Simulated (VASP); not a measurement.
G0W0@PBE gap of AlSb (zinc blende) on a 4×4×4 Γ-centred mesh, against ENCUTGW, at NBANDS = 192 and NOMEGA = 64; VASP with its GW potentials, 350 eV. The gap is the smallest on this mesh. Fit it as a straight line in ENCUTGW^(−3/2).

```json
[
 {"ENCUTGW": "120", "gap (eV)": "1.672"},
 {"ENCUTGW": "160", "gap (eV)": "1.695"},
 {"ENCUTGW": "200", "gap (eV)": "1.702"},
 {"ENCUTGW": "250", "gap (eV)": "1.706"}
]
```

Problem. Fit the rows as the text says and predict the value at 300.

Solution. The intercept of the line is 1.725 eV. The line misses the rows by up to 0.003 and gives 1.712 at 300. The run gave 1.708, -0.004 from the line. At this fixed number of bands the gap flattens faster than the line, so the intercept is likely too high as a limit in ENCUTGW.

Left out are failed runs, those that VASP or the mesh makes unfit, and the lowest settings.

The compound is AlSb in the zinc blende structure. The cell was not relaxed at this level.
